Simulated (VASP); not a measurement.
OSZICAR of a VASP run on Yb (fcc):

**OSZICAR**
```
       N       E                     dE             d eps       ncg     rms          rms(c)
DAV:   1     0.222481088766E+02    0.22248E+02   -0.31096E+03  5888   0.353E+02
DAV:   2    -0.104856486023E+01   -0.23297E+02   -0.22533E+02  7008   0.102E+02
DAV:   3    -0.144005178008E+01   -0.39149E+00   -0.39101E+00  6064   0.892E+00
DAV:   4    -0.144101400518E+01   -0.96223E-03   -0.96221E-03  7080   0.562E-01
DAV:   5    -0.144101871911E+01   -0.47139E-05   -0.47138E-05  6096   0.352E-02    0.729E+00
DAV:   6    -0.144941613936E+01   -0.83974E-02   -0.92353E-04  6328   0.167E-01    0.437E+00
DAV:   7    -0.145429919927E+01   -0.48831E-02   -0.21294E-03  6200   0.264E-01    0.534E-02
DAV:   8    -0.145432483265E+01   -0.25633E-04   -0.62918E-05  6568   0.467E-02    0.147E-02
DAV:   9    -0.145432873697E+01   -0.39043E-05   -0.59389E-06  6448   0.133E-02    0.336E-03
DAV:  10    -0.145432771978E+01    0.10172E-05   -0.16757E-06  6120   0.658E-03    0.262E-03
DAV:  11    -0.145432776837E+01   -0.48592E-07   -0.78801E-08  2904   0.154E-03
   1 F= -.14543278E+01 E0= -.14537816E+01  d E =-.163846E-02
```

Which electronic solver shows in the log?

It is blocked Davidson (ALGO = Normal, or the opening steps of other solvers). The INCAR had ALGO = Normal.

Can the final energy be trusted as converged?

The calculation finished and met its thresholds. It stopped with EDIFF = 1E-6, NELM = 100 (PBE GGA, plane waves, VASP's PBE PAW potentials (set 64)). The 4f electrons are frozen in the core of the lanthanide potential, so the filled 4f levels of divalent Yb are missing from the bands.

The crystal is Yb in the fcc structure, with its one-atom cell strained to a face-centred orthorhombic one (Fmmm). The cell was not relaxed at this level. The run is one of a series of settings (NBANDS = 16 against the base run), some of them coarse on purpose.
